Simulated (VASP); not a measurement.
Method: PBE GGA, VASP's PBE PAW potentials (set 64) (plane waves; VASP).

Input for VASP

**POSCAR**
```
Fe(100) slab
1
    2.8337310420    -0.0000000000    -0.0000000000
   -0.0000000000     2.8337310420     0.0000000000
   -0.0000000000     0.0000000000    26.1453651541
Fe
8
Direct
  0.5000000000   0.0000000000   0.3103290000
  0.0000000000   0.5000000000   0.3645200000
  0.5000000000   0.0000000000   0.4187120000
  0.0000000000   0.5000000000   0.4729040000
  0.5000000000   0.0000000000   0.5270960000
  0.0000000000   0.5000000000   0.5812880000
  0.5000000000   0.0000000000   0.6354800000
  0.0000000000   0.5000000000   0.6896710000
```

### KPOINTS
```
Automatic mesh
0
Gamma
  10 10 1
0 0 0
```

INCAR:
```
ALGO = Normal
DIPOL = 0.5 0.5 0.5
EDIFF = 1E-5
EDIFFG = -0.03
ENCUT = 400
GGA = PE
IBRION = 2
IDIPOL = 3
ISIF = 2
ISMEAR = 1
ISPIN = 2
LASPH = .TRUE.
LCHARG = .FALSE.
LDIPOL = .TRUE.
LMAXMIX = 4
LORBIT = 10
LREAL = .FALSE.
LWAVE = .TRUE.
MAGMOM = 8*2.5
NELM = 100
NELMIN = 4
NSW = 50
PREC = Normal
SIGMA = 0.1
SYSTEM = Fe(100) slab
```

POTCAR, in this order: Fe (PBE.64 set). Program: vasp_std.

What VASP printed:

### OSZICAR
```
...
DAV:   5    -0.634017291668E+02    0.13834E-02   -0.33915E-03  5376   0.124E+00    0.123E-01
DAV:   6    -0.634016786054E+02    0.50561E-04   -0.61691E-04  5552   0.299E-01    0.140E-01
DAV:   7    -0.634016125468E+02    0.66059E-04   -0.35159E-04  5344   0.408E-01    0.119E-01
DAV:   8    -0.634015136313E+02    0.98915E-04   -0.23032E-04  5896   0.295E-01    0.689E-02
DAV:   9    -0.634014915679E+02    0.22063E-04   -0.69106E-05  4544   0.163E-01    0.254E-02
DAV:  10    -0.634015155302E+02   -0.23962E-04   -0.13238E-05  2680   0.471E-02    0.154E-02
DAV:  11    -0.634015274358E+02   -0.11906E-04   -0.59519E-06  2648   0.142E-02    0.143E-02
DAV:  12    -0.634015446391E+02   -0.17203E-04   -0.23135E-06  2720   0.179E-02    0.243E-02
DAV:  13    -0.634015748308E+02   -0.30192E-04   -0.32950E-06  2824   0.198E-02    0.165E-02
DAV:  14    -0.634016273619E+02   -0.52531E-04   -0.70382E-06  3096   0.218E-02    0.101E-02
DAV:  15    -0.634016754668E+02   -0.48105E-04   -0.56472E-06  2824   0.193E-02    0.113E-02
DAV:  16    -0.634017187837E+02   -0.43317E-04   -0.21559E-06  2744   0.102E-02    0.536E-03
DAV:  17    -0.634017733497E+02   -0.54566E-04   -0.35368E-06  2920   0.592E-03    0.321E-03
DAV:  18    -0.634018043157E+02   -0.30966E-04   -0.10657E-06  2736   0.532E-03    0.165E-03
DAV:  19    -0.634018136907E+02   -0.93751E-05   -0.32320E-07  2528   0.340E-03
   9 F= -.63401814E+02 E0= -.63401527E+02  d E =-.203806E-02  mag=    20.1540
       N       E                     dE             d eps       ncg     rms          rms(c)
DAV:   1    -0.634009409350E+02    0.86338E-03   -0.21632E-01  4040   0.185E+00    0.354E-01
DAV:   2    -0.634095165039E+02   -0.85756E-02   -0.13792E-02  6488   0.218E+00    0.138E+00
DAV:   3    -0.634030284870E+02    0.64880E-02   -0.21069E-02  6256   0.262E+00    0.554E-01
DAV:   4    -0.634035847145E+02   -0.55623E-03   -0.78224E-03  6568   0.156E+00    0.467E-01
DAV:   5    -0.634021746727E+02    0.14100E-02   -0.23127E-03  6368   0.997E-01    0.524E-02
DAV:   6    -0.634021769365E+02   -0.22638E-05   -0.19982E-04  5688   0.148E-01    0.812E-02
DAV:   7    -0.634021386620E+02    0.38275E-04   -0.48523E-05  4360   0.154E-01    0.665E-02
DAV:   8    -0.634020376073E+02    0.10105E-03   -0.28918E-05  3432   0.108E-01    0.195E-02
DAV:   9    -0.634019962076E+02    0.41400E-04   -0.96631E-06  2472   0.320E-02    0.109E-02
DAV:  10    -0.634019988318E+02   -0.26242E-05   -0.64976E-06  2432   0.359E-02
  10 F= -.63401999E+02 E0= -.63401721E+02  d E =-.185141E-03  mag=    20.1600
       N       E                     dE             d eps       ncg     rms          rms(c)
DAV:   1    -0.633900863075E+02    0.11910E-01   -0.19462E+00  4032   0.556E+00    0.106E+00
DAV:   2    -0.634570517850E+02   -0.66965E-01   -0.11788E-01  6640   0.614E+00    0.359E+00
DAV:   3    -0.634125785287E+02    0.44473E-01   -0.20072E-01  6296   0.773E+00    0.192E+00
DAV:   4    -0.634132176010E+02   -0.63907E-03   -0.72926E-02  6584   0.470E+00    0.136E+00
DAV:   5    -0.634012983553E+02    0.11919E-01   -0.19727E-02  6464   0.296E+00    0.190E-01
DAV:   6    -0.634014223744E+02   -0.12402E-03   -0.17615E-03  4360   0.371E-01    0.237E-01
DAV:   7    -0.634013865639E+02    0.35810E-04   -0.51049E-04  5264   0.503E-01    0.254E-01
DAV:   8    -0.634009682648E+02    0.41830E-03   -0.38644E-04  6040   0.419E-01    0.972E-02
DAV:   9    -0.634008854922E+02    0.82773E-04   -0.11050E-04  5656   0.152E-01    0.407E-02
DAV:  10    -0.634010522468E+02   -0.16675E-03   -0.39248E-05  3424   0.779E-02    0.697E-02
DAV:  11    -0.634011961750E+02   -0.14393E-03   -0.19914E-05  3416   0.716E-02    0.417E-02
DAV:  12    -0.634014808321E+02   -0.28466E-03   -0.23078E-05  3216   0.361E-02    0.234E-02
DAV:  13    -0.634020034859E+02   -0.52265E-03   -0.45249E-05  3768   0.500E-02    0.271E-02
DAV:  14    -0.634028054469E+02   -0.80196E-03   -0.83872E-05  4088   0.337E-02    0.183E-02
DAV:  15    -0.634030683995E+02   -0.26295E-03   -0.16524E-05  3352   0.264E-02    0.796E-03
DAV:  16    -0.634032867181E+02   -0.21832E-03   -0.20096E-05  3232   0.192E-02    0.568E-03
DAV:  17    -0.634033236498E+02   -0.36932E-04   -0.49067E-06  2840   0.108E-02    0.321E-03
DAV:  18    -0.634033066792E+02    0.16971E-04   -0.94927E-07  2536   0.710E-03    0.218E-03
DAV:  19    -0.634032973123E+02    0.93669E-05   -0.37146E-07  2376   0.417E-03
  11 F= -.63403297E+02 E0= -.63403052E+02  d E =-.148362E-02  mag=    20.2273
       N       E                     dE             d eps       ncg     rms          rms(c)
DAV:   1    -0.633501732235E+02    0.53133E-01   -0.77935E+00  4032   0.112E+01    0.213E+00
DAV:   2    -0.636040022957E+02   -0.25383E+00   -0.48206E-01  6760   0.122E+01    0.647E+00
DAV:   3    -0.634532604416E+02    0.15074E+00   -0.84305E-01  6344   0.155E+01    0.434E+00
DAV:   4    -0.634437577677E+02    0.95027E-02   -0.31306E-01  6584   0.938E+00    0.264E+00
DAV:   5    -0.633983189548E+02    0.45439E-01   -0.73879E-02  6600   0.590E+00    0.469E-01
DAV:   6    -0.633995127080E+02   -0.11938E-02   -0.82079E-03  4208   0.737E-01    0.501E-01
DAV:   7    -0.633985746576E+02    0.93805E-03   -0.10251E-03  6384   0.542E-01    0.365E-01
DAV:   8    -0.633982179547E+02    0.35670E-03   -0.10923E-03  6344   0.681E-01    0.288E-01
DAV:   9    -0.633978110464E+02    0.40691E-03   -0.63828E-04  6080   0.533E-01    0.988E-02
DAV:  10    -0.633981944936E+02   -0.38345E-03   -0.18981E-04  5536   0.157E-01    0.137E-01
DAV:  11    -0.633984884626E+02   -0.29397E-03   -0.83000E-05  5024   0.161E-01    0.704E-02
DAV:  12    -0.633988901930E+02   -0.40173E-03   -0.35344E-05  3784   0.769E-02    0.578E-02
DAV:  13    -0.633997717398E+02   -0.88155E-03   -0.80066E-05  4112   0.532E-02    0.574E-02
DAV:  14    -0.634007500739E+02   -0.97833E-03   -0.73700E-05  4200   0.537E-02    0.339E-02
DAV:  15    -0.634017965209E+02   -0.10464E-02   -0.10625E-04  4008   0.399E-02    0.190E-02
DAV:  16    -0.634027044030E+02   -0.90788E-03   -0.91222E-05  3840   0.415E-02    0.122E-02
DAV:  17    -0.634028513830E+02   -0.14698E-03   -0.32744E-05  3248   0.189E-02    0.732E-03
DAV:  18    -0.634028278381E+02    0.23545E-04   -0.17503E-06  2752   0.127E-02    0.360E-03
DAV:  19    -0.634028119041E+02    0.15934E-04   -0.10521E-06  2488   0.953E-03    0.324E-03
DAV:  20    -0.634027910445E+02    0.20860E-04   -0.16356E-06  2696   0.548E-03    0.252E-03
DAV:  21    -0.634028092611E+02   -0.18217E-04   -0.57496E-07  2576   0.555E-03    0.139E-03
DAV:  22    -0.634028307171E+02   -0.21456E-04   -0.45085E-07  2560   0.225E-03    0.148E-03
DAV:  23    -0.634028514949E+02   -0.20778E-04   -0.46965E-07  2568   0.320E-03    0.865E-04
DAV:  24    -0.634028719285E+02   -0.20434E-04   -0.35728E-07  2584   0.138E-03    0.818E-04
DAV:  25    -0.634028979569E+02   -0.26028E-04   -0.67285E-07  2584   0.198E-03    0.612E-04
DAV:  26    -0.634029097953E+02   -0.11838E-04   -0.26338E-07  2600   0.137E-03    0.681E-04
DAV:  27    -0.634029186408E+02   -0.88455E-05   -0.15217E-07  2512   0.151E-03
  12 F= -.63402919E+02 E0= -.63402771E+02  d E =-.110495E-02  mag=    20.3298
       N       E                     dE             d eps       ncg     rms          rms(c)
DAV:   1    -0.633837537811E+02    0.19156E-01   -0.30334E+00  4032   0.691E+00    0.134E+00
DAV:   2    -0.635321321483E+02   -0.14838E+00   -0.26089E-01  6192   0.875E+00    0.671E+00
DAV:   3    -0.634069179691E+02    0.12521E+00   -0.26153E-01  6256   0.967E+00    0.161E+00
DAV:   4    -0.634220182544E+02   -0.15100E-01   -0.10279E-01  6696   0.605E+00    0.190E+00
DAV:   5    -0.634009307613E+02    0.21087E-01   -0.37049E-02  6160   0.380E+00    0.198E-01
DAV:   6    -0.634013690322E+02   -0.43827E-03   -0.38559E-03  5528   0.799E-01    0.305E-01
DAV:   7    -0.634008962599E+02    0.47277E-03   -0.94013E-04  4808   0.628E-01    0.127E-01
DAV:   8    -0.634003410741E+02    0.55519E-03   -0.32567E-04  6016   0.234E-01    0.821E-02
DAV:   9    -0.634003401911E+02    0.88296E-06   -0.20369E-04  5864   0.268E-01    0.885E-02
DAV:  10    -0.634003324012E+02    0.77899E-05   -0.49448E-05  4320   0.121E-01
  13 F= -.63400332E+02 E0= -.63400095E+02  d E =0.148129E-02  mag=    20.3040
```

File OUTCAR:
```
------------------------ aborting loop because EDIFF is reached ----------------------------------------
  FORCE on cell =-STRESS in cart. coord.  units (eV):
  Direction    XX          YY          ZZ          XY          YZ          ZX
  --------------------------------------------------------------------------------------
  Total       -1.9690746     -1.9690746     -0.3852474      0.0000000     -0.0000000     -0.0000000
  in kB      -15.0266021    -15.0266021     -2.9399389      0.0000000     -0.0000000     -0.0000000
  external PRESSURE =     -10.9977144 kB  Pullay stress =       0.0000000 kB
  volume of cell :      209.95
      direct lattice vectors                 reciprocal lattice vectors
     2.833731042  0.000000000  0.000000000     0.352891642  0.000000000  0.000000000
     0.000000000  2.833731042  0.000000000     0.000000000  0.352891642  0.000000000
     0.000000000  0.000000000 26.145365154     0.000000000  0.000000000  0.038247697
 POSITION                                       TOTAL-FORCE (eV/Angst)
 -----------------------------------------------------------------------------------
      1.41687      0.00000      8.08648         0.000000      0.000000     -0.016466
      0.00000      1.41687      9.46993        -0.000000      0.000000      0.015235
      1.41687      0.00000     10.93305        -0.000000      0.000000     -0.025495
      0.00000      1.41687     12.36410         0.000000      0.000000      0.027392
      1.41687      0.00000     13.78127        -0.000000      0.000000     -0.027392
      0.00000      1.41687     15.21231         0.000000     -0.000000      0.025495
      1.41687      0.00000     16.67544        -0.000000      0.000000     -0.015235
      0.00000      1.41687     18.05889        -0.000000      0.000000      0.016466
 -----------------------------------------------------------------------------------
    total drift:                                0.000000      0.000000     -0.000000
  FREE ENERGIE OF THE ION-ELECTRON SYSTEM (eV)
  ---------------------------------------------------
  free  energy   TOTEN  =       -63.4003324012 eV

  energy  without entropy=      -63.3996206855  energy(sigma->0) =      -63.40009516

 total charge

# of ion       s       p       d       tot
------------------------------------------
    1        0.459   0.341   6.145   6.945
    2        0.481   0.518   6.262   7.261
    3        0.480   0.525   6.217   7.222
    4        0.483   0.533   6.238   7.254
    5        0.483   0.533   6.238   7.254
    6        0.480   0.525   6.217   7.222
    7        0.481   0.518   6.262   7.261
    8        0.459   0.341   6.145   6.945
--------------------------------------------------
tot          3.806   3.834  49.725  57.365

 magnetization (x)

# of ion       s       p       d       tot
------------------------------------------
    1        0.007   0.001   2.937   2.945
    2       -0.018  -0.052   2.412   2.342
    3       -0.011  -0.055   2.494   2.428
    4       -0.015  -0.060   2.350   2.276
    5       -0.015  -0.060   2.350   2.276
    6       -0.011  -0.055   2.494   2.428
    7       -0.018  -0.052   2.412   2.342
    8        0.007   0.001   2.937   2.945
--------------------------------------------------
tot         -0.073  -0.331  20.387  19.982

 reached required accuracy - stopping structural energy minimisation
```
(Selected blocks of OUTCAR.)

**CONTCAR**
```
Fe(100) slab
   1.00000000000000
     2.8337310420000001    0.0000000000000000    0.0000000000000000
     0.0000000000000000    2.8337310420000001    0.0000000000000000
     0.0000000000000000    0.0000000000000000   26.1453651540999985
  Fe
     8
Direct
     0.5000000000000000    0.0000000000000000    0.3092890448011125
     0.0000000000000000    0.5000000000000000    0.3622028582794999
     0.5000000000000000    0.0000000000000000    0.4181641643372685
     0.0000000000000000    0.5000000000000000    0.4728982333017349
     0.5000000000000000    0.0000000000000000    0.5271017666982651
     0.0000000000000000    0.5000000000000000    0.5818358356627316
     0.5000000000000000    0.0000000000000000    0.6377971417205003
     0.0000000000000000    0.5000000000000000    0.6907109551988877
```

The cell is a thin slab with vacuum, built from Fe (bcc): (100) face.
